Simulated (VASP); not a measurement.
Computed with PBEsol GGA, VASP's PBE PAW potentials (set 64) (plane waves; VASP).

VASP input:

### KPOINTS
```
Automatic mesh
0
Gamma
17 17 9
0 0 0
```

**POSCAR**
```
Co
1
    1.2197552192    -2.1126782320     0.0000000000
    1.2197552192     2.1126782320    -0.0000000000
   -0.0000000000     0.0000000000     3.9347097040
Co
2
Direct
  0.3333330000   0.6666670000   0.2500000000
  0.6666670000   0.3333330000   0.7500000000
```

### INCAR
```
# general
SYSTEM   =  Co
PREC     =  Accurate
ENCUT    =  500   # plane-wave cut-off (eV)
LREAL    =  F   # projection in real space or not
LASPH    =  T

# electronic loop
EDIFF    =  1E-6   # SCF stop (eV)
NELM     =  100   # most electronic steps
ALGO     =  Normal   # blocked Davidson
LMAXMIX  =  4

# smearing
ISMEAR   =  1   # Methfessel-Paxton
SIGMA    =  0.1   # width (eV)

# functional
GGA      =  PS

# spin
ISPIN    =  2   # spin-polarised
MAGMOM   =  2*1.6

# ions
IBRION   =  2   # conjugate gradients
NSW      =  40   # most ionic steps
ISIF     =  3   # ions, shape and volume
EDIFFG   =  -0.02   # ionic stop
PSTRESS  =  50

# output
LWAVE    =  F
LCHARG   =  F
LORBIT   =  10
```

POTCAR, in this order: Co (PBE.64 set). Program: vasp_std.

Problem. Estimate the energy per atom (σ→0), cell moment, band gap (on the k-mesh).

Solution. 
energy per atom (σ→0): -7.733 eV/atom
cell moment: 3.13 μB
band gap (on the k-mesh): none (metal, semimetal or under 0.01 eV)

### OSZICAR
```
...
DAV:   8    -0.154836980494E+02    0.23589E-01   -0.19715E-02 14038   0.160E+00    0.204E+00
DAV:   9    -0.154660843661E+02    0.17614E-01   -0.41687E-03 14924   0.113E+00    0.679E-01
DAV:  10    -0.154663808894E+02   -0.29652E-03   -0.12134E-03 13734   0.547E-01    0.189E-01
DAV:  11    -0.154662778623E+02    0.10303E-03   -0.81635E-05 14786   0.152E-01    0.372E-02
DAV:  12    -0.154662728241E+02    0.50382E-05   -0.81022E-06 11536   0.316E-02    0.175E-02
DAV:  13    -0.154662713114E+02    0.15126E-05   -0.16360E-06  6822   0.209E-02    0.926E-03
DAV:  14    -0.154662716669E+02   -0.35548E-06   -0.60581E-07  6246   0.110E-02
   1 F= -.14833411E+02 E0= -.14833604E+02  d E =-.148334E+02  mag=     3.1274
```

The crystal is Co in the hcp structure. It was relaxed first under an external pressure of 5 GPa. With PSTRESS set, F and E0 in the last line of OSZICAR include the pressure–volume term; the energy per atom above leaves it out.
